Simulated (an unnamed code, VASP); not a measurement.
# GaN in two plane-wave programs

Aim: how closely do two programs agree when they are given the same cell, functional and k mesh? The structure shown is the end of the unnamed-code relaxation below.

Main program and level: unnamed code; plane waves, with VASP 6.6.1 beside it; r2SCAN.

### 1. Set-up

Symmetry: P6_3mc, No. 186, hexagonal system. Conventional cell: a = 3.220 Å, b = 3.220 Å, c = 5.155 Å, α = 90.00°, β = 90.00°, γ = 120.00°. Ga has 4 N at 1.96 Å nearest. Nearest to N lie 4 Ga at 1.96 Å. Farther neighbours and most contacts between anions are not listed.

### 2. The unnamed code: relaxation, r2SCAN

The unnamed code runs on its default PAW (the set named soft_2) files.

This run makes the geometry at which the two programs are then compared.

input.yaml reads:

```yaml
crystal:
  lattice:
    - [3.22, 0.0, 0.0]
    - [-1.61, 2.7886018002, 0.0]
    - [0.0, 0.0, 5.24]
  atoms:
    - { symbol: Ga, position: [0.3333333333, 0.6666666667, 0.0] }
    - { symbol: "N", position: [0.3333333333, 0.6666666667, 0.377] }
    - { symbol: Ga, position: [0.6666666667, 0.3333333333, 0.5] }
    - { symbol: "N", position: [0.6666666667, 0.3333333333, 0.877] }
kpoints:
  mp_grid: { grid: [8, 8, 4] }
scf:
  occupations: { method: fixed }
  max_iter: 120
hamiltonian:
  xc: r2scan
output: {}
relax:
  f_tol: 0.01
  max_steps: 40
  cell: { fix: [a, b, angles] }
```

Started as:

```
$ dft run input.yaml --threads 4 --pin off --max-ram 10240MiB --backend cpu --events-out ev --progress --plain --runs-dir out
```

Numbers of over 12 decimals in the logs are rounded to 6 here.

Log:

```text
Engine: dft, x86_64-unknown-linux-gnu
Pseudopotentials: kind: paw
Pseudopotential: Ga, paw, valence charge 13, recommended cutoff 500 eV (meta_gga), Ga.paw
Pseudopotential: N, paw, valence charge 5, recommended cutoff 500 eV (meta_gga), N.paw
Functional definition: r2SCAN
  parameter k0 = 0.174
  parameter k1 = 0.065
  parameter a1 = 4.9479
  exchange = r2scan_x(k0 = k0, k1 = k1, a1 = a1)
  correlation = r2scan_c
Crystal: 4 atoms, lattice volume = 47.052 Å³
Basis set: ecut = 500 eV, 1165 PW (Γ), exchange–correlation on 96×96×160 points (64 copies of the dense FFT grid, shifted against one another)
Bands: 22, of which v1, the nominal top of the filled ones, is band 18 counted from 1 (17 counted from 0)
Symmetry: 12 space group operations
Space group: P63mc (ITA 186), of the structure as read, at distance tolerance 3.6e-5 Å
k-points: 30 of 256 (time reversal used)
Non-local potential: Ga, projectors of the file, l = 0: 2, l = 1: 2, l = 2: 3, l = 3: 1
Non-local potential: N, projectors of the file, l = 0: 2, l = 1: 2, l = 2: 1
PAW form: soft (Blöchl's): semilocal exchange-correlation on the pseudo side does not see the compensation charge
PAW frozen core: Ga, regenerated for the run's functional (the file was generated under x = pbe(κ = 0.804, μ = 0.219515), c = pbe(β = 0.066725))
PAW frozen core: N, regenerated for the run's functional (the file was generated under x = pbe(κ = 0.804, μ = 0.219515), c = pbe(β = 0.066725))
PAW one-centre angular grid: Ga, 590 points (default); XC on 160 Gauss nodes
PAW one-centre angular grid: N, 302 points (default); XC on 160 Gauss nodes
Initial density: superposition of atomic densities (neutral atoms: chi_scale 0, normalization atom), corrected by the library's trained network
Initial wavefunctions: pseudopotential atomic-orbital guess
Functional: x = r2scan, c = r2scan; τ floored in thin density (d = 2e-4 eV/Å³)
SCF iter   1: F=—  HF=-8352.686077 eV  |F-HF|=—  |Δ(HF+E_count)|=         —  Δρ=1.23e-2  dr2=2.65e-2  dr2_τ=1.72e-1  ethr=1.77e-3  ⟨swp⟩=4.2  Hψ=2351  notcnv=0  defer=35
preconditioner: auto → Resta (q_TF=auto, 2.609 Å⁻¹)  ε∞=4.5  [insulator: Δε(μ)=2.080 eV  Ē_g=17.403 eV  n_scr=22 (ndim 8)  ℏωp=32.5 eV  f_vac=0.011  ε∞_Penn≈4.5]
SCF iter   2: F=—  HF=-8352.743114 eV  |F-HF|=—  |Δ(HF+E_count)|=   5.70e-2  Δρ=5.73e-3  dr2=9.30e-3  dr2_τ=3.02e-4  ethr=7.36e-5  ⟨swp⟩=2.9  Hψ=1543  notcnv=0  defer=59
SCF iter   3: F=—  HF=-8352.742640 eV  |F-HF|=—  |Δ(HF+E_count)|=   4.74e-4  Δρ=3.60e-3  dr2=2.58e-3  dr2_τ=8.82e-5  ethr=2.58e-5  ⟨swp⟩=3.0  Hψ=1205  notcnv=0  defer=60
SCF iter   4: F=—  HF=-8352.742667 eV  |F-HF|=—  |Δ(HF+E_count)|=   2.68e-5  Δρ=2.83e-4  dr2=2.03e-5  dr2_τ=8.71e-6  ethr=7.18e-6  ⟨swp⟩=3.0  Hψ=1165  notcnv=0  defer=60
SCF iter   5: F=—  HF=-8352.742690 eV  |F-HF|=—  |Δ(HF+E_count)|=   2.30e-5  Δρ=1.33e-4  dr2=4.24e-6  dr2_τ=4.83e-7  ethr=5.65e-8  ⟨swp⟩=2.0  Hψ=1151  notcnv=0  defer=2
SCF iter   6: F=—  HF=-8352.742694 eV  |F-HF|=—  |Δ(HF+E_count)|=   4.81e-6  Δρ=4.01e-5  dr2=7.89e-7  dr2_τ=3.63e-8  ethr=1.18e-8  ⟨swp⟩=2.7  Hψ=1200  notcnv=0  defer=5
SCF iter   7: F=—  HF=-8352.742694 eV  |F-HF|=—  |Δ(HF+E_count)|=   3.80e-8  Δρ=1.76e-5  dr2=1.45e-7  dr2_τ=9.35e-9  ethr=2.19e-9  ⟨swp⟩=2.1  Hψ=1178  notcnv=0  defer=5
SCF iter   8: F=-8352.742694 eV  HF=-8352.742694 eV  |F-HF|=1.77e-8  |Δ(HF+E_count)|=   2.25e-8  Δρ=8.13e-6  dr2=3.08e-8  dr2_τ=5.41e-10  ethr=2.78e-10  ⟨swp⟩=4.0  Hψ=2030  notcnv=0
SCF 1 converged in 8 iterations: F = -8352.742694 eV  dr2 = 3.08e-8
  greatest PAW one-centre occupation: 0.995 electrons in one spin orbital (limit 2), on the Ga atom at site 2 (counted from 0), in its partial waves of l = 2
relax step   1: F+E_penalty+E_count = -8352.74269438 eV  Δ(F+E_penalty+E_count) = +0.000e0 eV  max|allowed force component| = 1.730e-3 eV/Å  Δτ_max = 0.0000 Å  P = -6.201 GPa  Ω = 47.052 Å³  fix = [a, b, alpha, beta, gamma]  reactions: a -6.265, b -6.265 GPa  (8 SCF iters, dr2 threshold 1.00e-7 eV, accepted)
[...]
relax step   2: F+E_penalty+E_count = -8352.75708316 eV  Δ(F+E_penalty+E_count) = -1.439e-2 eV  max|allowed force component| = 2.768e-2 eV/Å  Δτ_max = 0.0065 Å  P = -3.852 GPa  Ω = 46.423 Å³  energy of the carried Pulay correction = +3.758e-4 eV  fix = [a, b, alpha, beta, gamma]  reactions: a -5.159, b -5.159 GPa  (6 SCF iters, dr2 threshold 4.00e-7 eV, accepted)
[...]
relax step   3: F+E_penalty+E_count = -8352.75765166 eV  Δ(F+E_penalty+E_count) = -5.685e-4 eV  max|allowed force component| = 1.699e-2 eV/Å  Δτ_max = 0.0008 Å  P = -3.327 GPa  Ω = 46.288 Å³  energy of the carried Pulay correction = +4.569e-4 eV  fix = [a, b, alpha, beta, gamma]  reactions: a -4.946, b -4.946 GPa  (5 SCF iters, dr2 threshold 4.00e-7 eV, accepted)
[...]
relax step   4: F+E_penalty+E_count = -8352.75767393 eV  Δ(F+E_penalty+E_count) = -2.227e-5 eV  max|allowed force component| = 4.649e-3 eV/Å  Δτ_max = 0.0010 Å  P = -3.326 GPa  Ω = 46.290 Å³  energy of the carried Pulay correction = +4.560e-4 eV  fix = [a, b, alpha, beta, gamma]  reactions: a -5.005, b -5.005 GPa  (4 SCF iters, dr2 threshold 1.90e-8 eV, accepted)
[...]
relax step   5: F+E_penalty+E_count = -8352.75725138 eV  Δ(F+E_penalty+E_count) = +4.225e-4 eV  max|allowed force component| = 4.638e-3 eV/Å  Δτ_max = 0.0000 Å  P = -3.330 GPa  Ω = 46.290 Å³  fix = [a, b, alpha, beta, gamma]  reactions: a -5.007, b -5.007 GPa  stress off target by 2.42e-2 GPa on what of the cell is left free  SCF on the basis re-selected at this cell (its energy is not comparable with the rows above)  (6 SCF iters)
basis re-selected at this cell: Δ(F+E_penalty+E_count) = +4.225e-4 eV, ΔP = -0.004 GPa vs the last step (what re-selecting the basis moved, of the pressure what is left beyond the Pulay correction that the steps carried, after the strain that the cell walked since its last selection, with what the two solves' SCF thresholds leave and, on support functions, any second-order correction that the steps lacked; it is no m [...]
SCF converged after 6 iterations
Free energy (F): -8352.757251 eV
Harris-Foulkes:  -8352.757251 eV  (|F-HF|=3.64e-12)
Internal energy: -8352.757251 eV  (E = F + TS)
E sigma→0 (E₀):  -8352.757251 eV
Fermi energy:    9.251180 eV
--- Per-component energies (eV) ---
  E_band       = -38.127785
  E_kinetic    = 492.891911
  E_local      = -3932.420871  (includes V_loc(G=0)·N_el)
  E_nonlocal   = 952.920597
  E_hartree    = 1812.314329
  E_xc         = -242.969176
  E_vxc        = -286.463757  (∫ρ·V_xc dr)
  E_paw        = -4274.941396  (= ΣΔE_a)
  E_vpaw       = -905.337096  (= ΣTr[D̂ρ^β])
  E_aug_tail   = -0.000038  (compensation charges beyond the density's cutoff)
  E_vtau       = 15.652698  (kinetic-family band-sum trace: ∫τ·v_τ [+ j·A + Jᵃ·Aᵃ] dr)
  E_ewald      = -3159.187339
  E_core_change = -1.365269  (= ΣΔE_core)
  E_smearing   = -0.000000  (= −TS)
  E_closure    = 0.000000  (closes the sum)
  Σ components = -8352.757251   (vs F -8352.757251, Δ=0.00e0)
--- Forces (eV/Å), atoms counted from 1 ---
  atom   1  Ga     0.00000000    -0.00000000    -0.00464389
  atom   2  N      0.00000000    -0.00000000     0.00463146
  atom   3  Ga     0.00000000     0.00000000    -0.00464389
  atom   4  N     -0.00000000     0.00000000     0.00463146
  max |Σ_I F_I| component: 2.48e-5 eV/Å
--- Stress (GPa, compression-positive) ---
       -5.007257       0.000000      -0.000000
        0.000000      -5.007257       0.000000
       -0.000000       0.000000       0.024244
  P = ⅓ Tr σ = -3.3301 GPa (-33.301 kbar)
--- Relaxed structure (4 steps of the walk, 4 accepted, 1 SCFs on fresh bases) ---
  F+E_penalty+E_count = -8352.75725138 eV   max|allowed force component| = 4.638e-3 eV/Å   (the final SCF, on the basis selected at the relaxed cell)
  cell:  # Å, volume = 46.2897 Å³
    - [3.220000, 0, 0]
    - [-1.610000, 2.788602, 0]
    - [0, 0, 5.155162]
  atoms:
    - { symbol: Ga, position: [0.333333, 0.666667, -0.00121409] }
    - { symbol: N, position: [0.333333, 0.666667, 0.378214] }
    - { symbol: Ga, position: [0.666667, 0.333333, 0.498786] }
    - { symbol: N, position: [0.666667, 0.333333, 0.878214] }
```

Run time: 16 s. Hardware: 4 threads of Intel Xeon Platinum 8375C at 2.90GHz (Ice Lake), shared host; peak memory 0.55 GiB.

In the SCF lines HF is the Harris–Foulkes energy and dr2 the Hartree energy of the density residual, in eV; the loop may stop once dr2 is under the threshold and the program's other checks hold. Hψ counts applications of the Hamiltonian.

### 3. VASP: single point, r2SCAN

The same cell, functional and mesh now go to VASP, with its own data sets.

Lines of VASP's logs that name or quote its potential files are left out.

INCAR reads:

```
SYSTEM = GaN
PREC = Accurate
ENCUT = 660
EDIFF = 1E-06
NELM = 120
ISMEAR = 0
SIGMA = 0.01
LREAL = .FALSE.
ALGO = Normal
METAGGA = R2SCAN
LASPH = .TRUE.
NBANDS = 24
LORBIT = 11
LWAVE = .FALSE.
LCHARG = .FALSE.
ISIF = 2
GGA_COMPAT = .FALSE.
EFERMI = MIDGAP
LMIXTAU = .TRUE.
KPAR = 2
```

POSCAR reads:

```
GaN
1.0
    3.2200000000      0.0000000000      0.0000000000
   -1.6100000000      2.7886018002      0.0000000000
    0.0000000000      0.0000000000      5.1551624699
Ga N
2 2
Direct
    0.3333333333      0.6666666667      0.9987859052
    0.6666666667      0.3333333333      0.4987859052
    0.3333333333      0.6666666667      0.3782140948
    0.6666666667      0.3333333333      0.8782140948
```

KPOINTS reads:

```
Automatic mesh
0
Gamma
8 8 4
0 0 0
```

PAW data sets: Ga_d and N (PBE family, release 64).

Started as:

```
$ mpirun -np 2 vasp_std
```

Log:

```text
[banner, memory and clock lines left out]
running    2 mpi-ranks, on    1 nodes
 distrk:  each k-point on    1 cores,    2 groups
 distr:  one band on    1 cores,    1 groups

 POSCAR found type information on POSCAR GaN
 POSCAR found :  2 types and       4 ions
|                                                                             |
|               ----> ADVICE to this user running VASP <----                  |
|                                                                             |
|     You enforced a specific xc type in the INCAR file but a different       |
|     [... a line on the potential file left out ...]
|     I HOPE YOU KNOW WHAT YOU ARE DOING!                                     |
|                                                                             |

 LDA part: xc-table for (None), standard interpolation
 POSCAR, INCAR and KPOINTS ok, starting setup
 FFT: planning ... GRIDC
 FFT: planning ... GRID_SOFT
 FFT: planning ... GRID
 WAVECAR not read
 entering main loop
       N       E                     dE             d eps       ncg     rms          rms(c)
DAV:   1     0.289487697378E+03    0.28949E+03   -0.21309E+04  1504   0.327E+03
DAV:   2    -0.127140960120E+02   -0.30220E+03   -0.29086E+03  1560   0.603E+02
DAV:   3    -0.522632120114E+02   -0.39549E+02   -0.39130E+02  1744   0.167E+02
DAV:   4    -0.535953100030E+02   -0.13321E+01   -0.13292E+01  1856   0.348E+01
DAV:   5    -0.536218515562E+02   -0.26542E-01   -0.26527E-01  1720   0.412E+00    0.101E+01
DAV:   6    -0.449213938853E+02    0.87005E+01   -0.10161E+01  2480   0.543E+01    0.326E+00
DAV:   7    -0.432310192585E+02    0.16904E+01   -0.16439E+00  1536   0.110E+01    0.231E+00
DAV:   8    -0.460961138325E+02   -0.28651E+01   -0.17607E+00  1984   0.148E+01    0.216E+00
DAV:   9    -0.446063823660E+02    0.14897E+01   -0.67393E-01  1576   0.901E+00    0.564E-01
DAV:  10    -0.437961672646E+02    0.81022E+00   -0.25007E-01  1824   0.522E+00    0.189E-01
DAV:  11    -0.438080065722E+02   -0.11839E-01   -0.22463E-02  1624   0.145E+00    0.298E-01
DAV:  12    -0.438040564145E+02    0.39502E-02   -0.94945E-04  2296   0.419E-01    0.263E-01
DAV:  13    -0.438045538384E+02   -0.49742E-03   -0.41550E-03  2240   0.989E-01    0.188E-01
DAV:  14    -0.438087147968E+02   -0.41610E-02   -0.14345E-02  2128   0.189E+00    0.788E-01
DAV:  15    -0.438098866682E+02   -0.11719E-02   -0.51523E-03  2000   0.141E+00    0.388E-01
DAV:  16    -0.438106216367E+02   -0.73497E-03   -0.22036E-03  2320   0.596E-01    0.154E-01
DAV:  17    -0.438108049508E+02   -0.18331E-03   -0.52591E-04  2200   0.269E-01    0.234E-02
DAV:  18    -0.438108151812E+02   -0.10230E-04   -0.87156E-05  2176   0.111E-01    0.805E-03
DAV:  19    -0.438108273394E+02   -0.12158E-04   -0.14815E-05  1824   0.398E-02    0.124E-02
DAV:  20    -0.438108292101E+02   -0.18707E-05   -0.71198E-06  1576   0.446E-02    0.978E-03
DAV:  21    -0.438108309811E+02   -0.17710E-05   -0.97052E-07  1096   0.121E-02    0.753E-03
DAV:  22    -0.438108307906E+02    0.19049E-06   -0.60494E-07   824   0.902E-03
   1 F= -.43810831E+02 E0= -.43810831E+02  d E =0.000000E+00
```

OUTCAR, selected parts (step 3):

```text
ion  position               nearest neighbor table
   1  0.333  0.667  0.999-   3 1.96   4 1.96   4 1.96   4 1.96
   2  0.667  0.333  0.499-   4 1.96   3 1.96   3 1.96   3 1.96
   3  0.333  0.667  0.378-   1 1.96   2 1.96   2 1.96   2 1.96
   4  0.667  0.333  0.878-   2 1.96   1 1.96   1 1.96   1 1.96

  LATTYP: Found a hexagonal cell.
 ALAT       =     3.2200000000
 C/A-ratio  =     1.6009821335

 Subroutine GETGRP returns: Found 12 space group operations
 (whereof  6 operations were pure point group operations)

The static configuration has the point symmetry C_3v.
 The point group associated with its full space group is C_6v.

 Found     30 irreducible k-points:

   k-points           NKPTS =     30   k-points in BZ     NKDIM =     30   number of bands    NBANDS=     24

   dimension x,y,z NGX =    28 NGY =   28 NGZ =   48
   dimension x,y,z NGXF=    56 NGYF=   56 NGZF=   96

   ENCUT  =  660.0 eV  48.51 Ry    6.96 a.u.   6.75  6.75 10.80*2*pi/ulx,y,z

   NELECT =      36.0000    total number of electrons

 k-points in reciprocal lattice and weights: Automatic mesh
   0.00000000  0.00000000  0.00000000       0.004
   0.12500000 -0.00000000  0.00000000       0.023
   0.25000000 -0.00000000  0.00000000       0.023
   0.37500000  0.00000000  0.00000000       0.023
   0.50000000 -0.00000000  0.00000000       0.012
   0.12500000  0.12500000  0.00000000       0.023
   0.25000000  0.12500000  0.00000000       0.047
   0.37500000  0.12500000  0.00000000       0.047
   0.25000000  0.25000000  0.00000000       0.023
[...]
0.25000000  0.25000000  0.50000000       0.023
   0.37500000  0.25000000  0.50000000       0.023

 average (electrostatic) potential at core
       1 -68.4308       2 -68.4308       3 -65.0719       4 -65.0719

 E-fermi :   6.0490

 k-point     1 :       0.0000    0.0000    0.0000
  band No.  band energies     occupation
    ...
     14       3.7884      2.00000
     15       3.7884      2.00000
     16       4.8822      2.00000
     17       4.8822      2.00000
     18       4.9417      2.00000
     19       7.1564      0.00000
     20       9.4192      0.00000
     21      14.8971      0.00000
     22      15.2435      0.00000
     23      15.2435      0.00000
    ...

 k-point     2 :       0.1250   -0.0000    0.0000
  band No.  band energies     occupation
    ...
     14       2.7419      2.00000
     15       3.4758      2.00000
     16       3.7317      2.00000
     17       4.7464      2.00000
     18       4.7750      2.00000
     19       8.2244      0.00000
     20      10.2972      0.00000
     21      14.0995      0.00000
     22      14.6659      0.00000
     23      15.6544      0.00000
    ...

 k-point     3 :       0.2500   -0.0000    0.0000
  band No.  band energies     occupation
    ...
     14       0.8584      2.00000
     15       2.0007      2.00000
     16       2.8292      2.00000
     17       4.2410      2.00000
     18       4.3924      2.00000
     19       9.6292      0.00000
     20      11.1600      0.00000
     21      12.8837      0.00000
     22      13.9534      0.00000
     23      15.7781      0.00000
    ...

  Total       -1.1407327     -1.1407327      0.3077377      0.0000000      0.0000000      0.0000000
  in kB      -39.4829648    -39.4829648     10.6513952      0.0000000      0.0000000      0.0000000
  external PRESSURE =     -22.7715115 kB  Pullay stress =       0.0000000 kB

  energy-cutoff  :      660.00
  volume of cell :       46.29
      direct lattice vectors                 reciprocal lattice vectors
     3.220000000  0.000000000  0.000000000     0.310559006  0.179301326  0.000000000
    -1.610000000  2.788601800  0.000000000     0.000000000  0.358602652  0.000000000
     0.000000000  0.000000000  5.155162470     0.000000000  0.000000000  0.193980307

 POSITION                                       TOTAL-FORCE (eV/Angst)
 -----------------------------------------------------------------------------------
     -0.00000      1.85907      5.14890         0.000000      0.000000     -0.007488
      1.61000      0.92953      2.57132        -0.000000     -0.000000     -0.007488
     -0.00000      1.85907      1.94976         0.000000     -0.000000      0.007488
      1.61000      0.92953      4.52734        -0.000000      0.000000      0.007488
 -----------------------------------------------------------------------------------
    total drift:                                0.000001      0.000002      0.000617

  FREE ENERGIE OF THE ION-ELECTRON SYSTEM (eV)
  ---------------------------------------------------
  free  energy   TOTEN  =       -43.8108307906 eV

  energy  without entropy=      -43.8108307906  energy(sigma->0) =      -43.81083079

 total charge
# of ion       s       p       d       tot
------------------------------------------
    1        0.751   0.860  10.184  11.794
    2        0.751   0.860  10.184  11.794
    3        1.229   2.530   0.000   3.759
    4        1.229   2.530   0.000   3.759
--------------------------------------------------
tot          3.959   6.780  20.367  31.107

[... 3 further parts left out ...]
```

The run ends at a pressure of -2.28 GPa, with forces up to 0.0075 eV/Å.

### 4. Side by side

Known differences besides the potentials themselves: VASP keeps PBE cores, the unnamed code makes them for the functional; fixed occupations in the unnamed code, narrow Gaussian smearing in VASP; the cutoff is 500 eV in the unnamed code and 660 eV in VASP; the unnamed code's pressure holds a Pulay correction, VASP's none. Total energies have different zeros and are not compared.

Compared:

| quantity | unnamed code | VASP | difference |
| --- | --- | --- | --- |
| pressure (GPa) | -3.33 | -2.28 | -1.05 |
| gap on the k mesh (eV) | 2.221 | 2.215 | +0.006 |

The largest component of a force difference here is 3 meV/Å. A gap on the mesh is an upper bound, since the band edges may lie between its points.

### 5. Summary of results

* difference in pressure (single point, r2SCAN): -1.1 GPa

**Reading.** The difference in pressure is -1.1 GPa (single point, r2SCAN), beyond the 1 GPa picked in this series as the mark of a large difference. What causes the difference of the single point, r2SCAN pair stays open here. How closely two codes agree says nothing of how well the functional describes the real material.

[Lines on the potential files, build, host, timing and source positions are cut from VASP's logs without a mark.]

[Logs are printed without paths, hosts, clocks, repeated set-up lines and the standing remarks that a program may print on its own settings, such as how far it seeks lower states.]

[Hosts, paths, dates, database ids (printed as entryN), source tags and the programs' standing remarks are cut or masked in the printed files.]

[VASP runs that did not converge can be left out without a line of their own.]
